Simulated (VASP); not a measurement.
## TeWSe: single point with PBE+D3(BJ)

The system is TeWSe, a slab with vacuum.

```xyz
3
Lattice="3.5080 0.0000 0.0000 -1.7540 3.0380 0.0000 0.0000 0.0000 32.0000" Properties=species:S:1:pos:R:3 pbc="T T T"
W     0.0000    0.0000   16.0970
Se    0.0000    2.0253   17.6428
Te    1.7540    1.0127   14.2498
```

The cell was built by a generator and needn't be a form met in nature.

```json
{
 "Program": "VASP 6.6.1",
 "Task": "single point",
 "Functional": "PBE",
 "Dispersion": "D3(BJ)",
 "Potentials or basis": "VASP PAW PBE potentials, release 64 (W_sv, Se, Te)",
 "Cutoff": "520 eV",
 "k mesh": "12 × 12 × 1",
 "Occupations": "gaussian, width 0.01 eV",
 "Spin": "no spin polarisation",
 "Dipole correction": "yes",
 "Further INCAR settings": "ALGO = Fast; EDIFF = 1e-06; NBANDS = 20"
}
```

```yaml
Largest_force: 0.447 eV/Å
Band_gap_on_the_k_mesh: none (metal or under the smearing width)
Dispersion_energy_per_atom: -0.345 eV
Work_function_of_the_upper_face: 4.24 eV
Work_function_of_the_lower_face: 3.75 eV
```

Forces on the atoms (eV/Å):
```
W    0.000  0.000  0.088
Se   0.000  0.000  0.359
Te   0.000  0.000 -0.447
```

Levels at points of the mesh, in eV from the Fermi level:
| k point | band 9 | band 10 | band 11 | band 12 | band 13 | band 14 | band 15 | band 16 | band 17 | band 18 |
| --- | --- | --- | --- | --- | --- | --- | --- | --- | --- | --- |
| (0.00, 0.00, 0.00) | -3.81 | -3.16 | -1.07 | -1.07 | -0.88 | 0.16 | 0.16 | 2.95 | 3.38 | 3.38 |
| (0.50, 0.00, 0.00) | -4.55 | -3.95 | -3.15 | -1.96 | -1.68 | 0.61 | 1.10 | 2.32 | 3.19 | 4.03 |

Run time: 2.4 min on 1 thread of AMD EPYC 9R45 96-Core Processor (Zen 5), with other jobs on the host, peak memory 0.51 GiB.

Spin-orbit coupling is left out, which matters for the levels of Te, W.
